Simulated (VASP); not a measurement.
Data:

```xyz
12
Lattice="3.8284 0.0000 0.0000 0.0000 5.4142 0.0000 0.0000 0.0000 26.2511" Properties=species:S:1:pos:R:3 pbc="T T T"
Li     0.0000     0.0000     8.3401
Li     1.9142     2.7071    10.2543
Li     0.0000     0.0000    12.1685
Li     1.9142     2.7071    14.0826
Li     0.0000     0.0000    15.9968
Li     1.9142     2.7071    17.9110
Br     1.9142     0.0000    10.2543
Br     0.0000     2.7071     8.3401
Br     1.9142     0.0000    14.0826
Br     0.0000     2.7071    12.1685
Br     1.9142     0.0000    17.9110
Br     0.0000     2.7071    15.9968
```

The numbers are results of PBEsol GGA, VASP's PBE PAW potentials (set 64) (plane waves; VASP 6.6.1), not measurements. Settings: PREC = Normal, EDIFF = 1E-5, 450 eV cut-off, 5×4×1 Γ-centred mesh, Gaussian smearing of 0.050 eV, potentials Li_sv Br.

The lattice is held fixed; only the ions move.

Problem. The ions are relaxed. Give the cell that the relaxation ends in.

Solution. 
```xyz
12
Lattice="3.8284 0.0000 0.0000 0.0000 5.4142 0.0000 0.0000 0.0000 26.2511" Properties=species:S:1:pos:R:3 pbc="T T T"
Li     0.0000     0.0000     8.6600
Li     1.9142     2.7071    10.0041
Li     0.0000     0.0000    12.3133
Li     1.9142     2.7071    13.9378
Li     0.0000     0.0000    16.2470
Li     1.9142     2.7071    17.5911
Br     1.9142     0.0000    10.2848
Br     0.0000     2.7071     8.2645
Br     1.9142     0.0000    14.1202
Br     0.0000     2.7071    12.1309
Br     1.9142     0.0000    17.9866
Br     0.0000     2.7071    15.9663
```

Problem. How much energy does the relaxation gain?

Solution. The energy (σ→0) changes by -18.1 meV/atom, in 11 ionic steps.

```tsv
step	E(σ→0) (eV)	max force (eV/Å)	pressure (GPa)	volume (Å³)
1	-40.6732	0.492	-0.52	544.12
2	-40.7057	0.446	-0.52	544.12
3	-40.7796	0.278	-0.47	544.12
4	-40.8016	0.363	-0.33	544.12
5	-40.8147	0.249	-0.40	544.12
6	-40.8362	0.174	-0.37	544.12
7	-40.8641	0.128	-0.27	544.12
8	-40.8746	0.105	-0.28	544.12
9	-40.8884	0.043	-0.29	544.12
10	-40.8885	0.038	-0.29	544.12
11	-40.8898	0.015	-0.29	544.12
```

The cell is a thin slab with vacuum, built from LiBr (rock salt): (110) face.
